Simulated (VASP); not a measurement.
Data:

```xyz
12
Lattice="4.7864 0.0000 0.0000 0.0000 3.3845 0.0000 0.0000 0.0000 25.1736" Properties=species:S:1:pos:R:3 pbc="T T T"
B      4.6064     0.0000    16.4889
B      2.4434     1.6922    15.1387
B      0.0200     0.0000    13.4610
B      2.4132     1.6922    11.7126
B      0.0502     0.0000    10.0349
B      2.2132     1.6922     8.6847
As     1.2933     0.0000    15.1717
As     3.5946     1.6922    17.0491
As     1.2049     0.0000    11.7515
As     3.5981     1.6922    13.4221
As     1.2014     0.0000     8.1245
As     3.6865     1.6922    10.0019
```

Method: r2SCAN meta-GGA, VASP's PBE PAW potentials (set 64) (plane waves; VASP). Run with PREC = Normal, EDIFF = 1E-5, 450 eV cut-off, 4×6×1 Γ-centred mesh, Gaussian smearing of 0.050 eV, potentials B As.

The cell is held fixed, and only the ions move.

### Question
The ions are relaxed. Which structure does the run end with?

### Answer

```xyz
12
Lattice="4.7864 0.0000 0.0000 0.0000 3.3845 0.0000 0.0000 0.0000 25.1736" Properties=species:S:1:pos:R:3 pbc="T T T"
B      4.5587     0.0000    16.4476
B      2.4517     1.6922    15.1439
B      0.0567     0.0000    13.4202
B      2.4499     1.6922    11.7534
B      0.0585     0.0000    10.0297
B      2.1655     1.6922     8.7260
As     1.2788     0.0000    15.1299
As     3.5616     1.6922    16.9890
As     1.2552     0.0000    11.7258
As     3.6484     1.6922    13.4478
As     1.1683     0.0000     8.1846
As     3.6720     1.6922    10.0437
```

### Question
How much energy does the relaxation gain?

### Answer
The energy (σ→0) changes by -9.3 meV/atom, in 16 ionic steps.

| step | E(σ→0) (eV) | max force (eV/Å) | pressure (GPa) | volume (Å³) |
|---|---|---|---|---|
| 1 | -130.1820 | 0.585 | -0.69 | 407.80 |
| 2 | -130.2491 | 0.382 | -0.52 | 407.80 |
| 3 | -130.2493 | 0.395 | -0.51 | 407.80 |
| 4 | -130.2749 | 0.185 | -0.46 | 407.80 |
| 5 | -130.2761 | 0.273 | -0.45 | 407.80 |
| 6 | -130.2857 | 0.138 | -0.44 | 407.80 |
| 7 | -130.2857 | 0.136 | -0.44 | 407.80 |
| 8 | -130.2899 | 0.068 | -0.42 | 407.80 |
| 9 | -130.2910 | 0.084 | -0.40 | 407.80 |
| 10 | -130.2920 | 0.055 | -0.36 | 407.80 |
| 11 | -130.2921 | 0.053 | -0.35 | 407.80 |
| 12 | -130.2928 | 0.035 | -0.31 | 407.80 |
| 13 | -130.2930 | 0.050 | -0.28 | 407.80 |
| 14 | -130.2934 | 0.034 | -0.23 | 407.80 |
| 15 | -130.2934 | 0.033 | -0.23 | 407.80 |
| 16 | -130.2936 | 0.022 | -0.21 | 407.80 |

The cell is a thin slab with vacuum, built from BAs (zinc blende): (110) face.
